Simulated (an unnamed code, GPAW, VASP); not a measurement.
MgS (Fm-3m, 2 atoms in the cell) computed with different codes at matched settings

Self-consistent single point, at a second geometry (lattice scaled by 0.98). First geometry:

```xyz
2
Lattice="0.0000 2.5805 2.5805 2.5805 0.0000 2.5805 2.5805 2.5805 0.0000" Properties=species:S:1:pos:R:3 pbc="T T T"
Mg     0.0000     0.0000     0.0000
S      2.5805     2.5805     2.5805
```

Shared settings, as the unnamed code writes them: kpoints.mp_grid.grid = 9 9 9; scf.occupations.method = fermi_dirac; scf.occupations.width = 0.0007 Ry. Potentials and cutoffs stand in the table.

```json
[
 {"code": "unnamed code", "model": "PBE, default PAW files", "ΔF from the first geometry (meV/atom)": "37.8", "pressure (GPa)": "9.10", "gap on the mesh (eV)": "3.099", "cutoff": "30.9 Ry"},
 {"code": "GPAW", "model": "PBE, GPAW PAW datasets PBE (gpaw-data 1.0.1)", "ΔF from the first geometry (meV/atom)": "37.4", "pressure (GPa)": "9.02", "gap on the mesh (eV)": "3.105", "cutoff": "800 eV"},
 {"code": "VASP", "model": "PBE, VASP's PBE PAW potentials (set 64)", "ΔF from the first geometry (meV/atom)": "36.4", "pressure (GPa)": "8.61", "gap on the mesh (eV)": "3.095", "cutoff": "300 eV"}
]
```

Gaps are read on the mesh.

The spread over the programs that give each value: ΔF from the first geometry within 1.4 meV/atom; pressure within 0.49 GPa; gap on the mesh within 0.010 eV.

The unnamed code's pressure is given at a fixed set of plane waves, as the other plane-wave codes print theirs.

VASP's run is marked for a possible Pulay error in its stress at this cutoff; no cutoff test was made.

The starting cell has typed, rounded lattice constants, without a prior relaxation at this level. Its lattice was rescaled by a random factor within 2.5 % of one. For this run, on top of that: lattice scaled by 0.98.

Left out of this page: Quantum ESPRESSO, ABINIT, CP2K, Elk, FLEUR and SIESTA (not drawn, or without a comparable value).

Keys are those of the unnamed code.
